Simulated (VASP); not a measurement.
All values below come from LDA (Ceperley-Alder, Perdew-Zunger), VASP's LDA PAW potentials (set 64) (plane waves; VASP).

A VASP calculation is set up with these files.

**KPOINTS**
```
Automatic mesh
0
Gamma
9 9 9
0 0 0
```

**INCAR**
```
! general
SYSTEM =AlPt3
PREC   =Accurate
ENCUT  =400
LREAL  =F
LASPH  =T

! electronic loop
EDIFF  =1E-7
NELM   =100
ALGO   =Normal
LMAXMIX=6

! smearing
ISMEAR =-5

! ions
ISIF   =2

! output
LWAVE  =F
LCHARG =T
LORBIT =11
NEDOS  =601

! other
LEFG   =T
```

**POSCAR**
```
AlPt3
1.0
  3.8540010769   0.0000000000   0.0000000000
  0.0000000000   3.8540010769   0.0000000000
  0.0000000000   0.0000000000   3.8540010769
Al Pt
1 3
Cart
  0.0000000000   0.0000000000   0.0000000000
  0.0000000000   1.9270005384   1.9270005384
  1.9270005384   0.0000000000   1.9270005384
  1.9270005384   1.9270005384   0.0000000000
```

POTCAR, in this order: Al Pt (LDA.64 set). Program: vasp_std.

Unless said otherwise, spin-orbit coupling is left out, though it shifts the bands of the heavy elements here.

Estimate the energy per atom (σ→0), band gap (on the k-mesh).

energy per atom (σ→0): -7.393 eV/atom
band gap (on the k-mesh): none (metal, semimetal or under 0.01 eV)

**OSZICAR**
```
...
DAV:  11    -0.295723554329E+02   -0.33939E-04   -0.16035E-05  1548   0.301E-02    0.233E-02
DAV:  12    -0.295723326992E+02    0.22734E-04   -0.39439E-06  1612   0.145E-02    0.154E-03
DAV:  13    -0.295723307610E+02    0.19382E-05   -0.16979E-07  1044   0.320E-03    0.132E-03
DAV:  14    -0.295723303384E+02    0.42256E-06   -0.29105E-08   776   0.118E-03    0.237E-04
DAV:  15    -0.295723302000E+02    0.13847E-06   -0.33987E-09   736   0.431E-04    0.111E-04
DAV:  16    -0.295723303001E+02   -0.10014E-06   -0.68071E-10   724   0.179E-04    0.364E-05
DAV:  17    -0.295723302880E+02    0.12102E-07   -0.15784E-10   704   0.830E-05
   1 F= -.29572330E+02 E0= -.29572330E+02  d E =0.000000E+00
```

The structure comes from a computed database's AlPt3 entry (Pm-3m); how it stands against other phases isn't given here. It was relaxed first. The electron count is odd and the run is not spin-polarised, which forces a metal.
